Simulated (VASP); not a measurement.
Method: r2SCAN+rVV10, VASP's PBE PAW potentials (set 64) (plane waves; VASP 6.6.1).

The input files of a VASP run:

### KPOINTS
```
Automatic mesh
0
gamma
 7 7 7
0 0 0
```

POSCAR:
```
Mg2Si
1
    0.0000000000     3.1606069700     3.1606069700
    3.1606069700     0.0000000000     3.1606069700
    3.1606069700     3.1606069700     0.0000000000
Mg Si
2 1
Direct
  0.2500000000   0.2500000000   0.2500000000
  0.7500000000   0.7500000000   0.7500000000
  0.0000000000   0.0000000000   0.0000000000
```

### INCAR
```
! general
SYSTEM    =  Mg2Si
PREC      =  Accurate
ENCUT     =  520
LREAL     =  .False.
LASPH     =  .True.

! electronic loop
EDIFF     =  1E-7
NELM      =  100
ALGO      =  Normal
LMIXTAU   =  .True.

! smearing
ISMEAR    =  -5

! functional
METAGGA   =  R2SCAN
LUSE_VDW  =  .True.
BPARAM    =  11.95
CPARAM    =  0.0093

! ions
ISIF      =  2

! output
LWAVE     =  .False.
LCHARG    =  .False.
LORBIT    =  11
NEDOS     =  601

! other
LEFG      =  .True.
```

KPOINTS_OPT:
```
k-points along high-symmetry lines
10
Line-mode
Reciprocal
  0.000000   0.000000   0.000000 ! GAMMA
  0.500000   0.000000   0.500000 ! X

  0.500000   0.000000   0.500000 ! X
  0.625000   0.250000   0.625000 ! U

  0.375000   0.375000   0.750000 ! K
  0.000000   0.000000   0.000000 ! GAMMA

  0.000000   0.000000   0.000000 ! GAMMA
  0.500000   0.500000   0.500000 ! L

  0.500000   0.500000   0.500000 ! L
  0.500000   0.250000   0.750000 ! W

  0.500000   0.250000   0.750000 ! W
  0.500000   0.000000   0.500000 ! X
```

POTCAR, in this order: Mg Si (PBE.64 set). Program: vasp_std.

**Question.** Predict the energy per atom (σ→0), band gap (over mesh and band path).

**Answer.** 
| Item | Result |
|---|---|
| energy per atom (σ→0) | -5.786 eV/atom |
| band gap (over mesh and band path) | 0.40 eV |

### OSZICAR
```
...
DAV:  15    -0.173570069525E+02   -0.22182E-05   -0.43430E-06   336   0.264E-02    0.323E-03
DAV:  16    -0.173570090372E+02   -0.20847E-05   -0.46638E-07   352   0.809E-03    0.204E-03
DAV:  17    -0.173570094677E+02   -0.43050E-06   -0.12781E-06   336   0.115E-02    0.324E-04
DAV:  18    -0.173570095463E+02   -0.78580E-07   -0.12780E-07   280   0.344E-03
   1 F= -.17357010E+02 E0= -.17357010E+02  d E =0.000000E+00
       N       E                     dE             ncg
       N       E                     dE             ncg
       N       E                     dE             ncg
```

The compound is Mg2Si in the antifluorite structure. It was relaxed first.
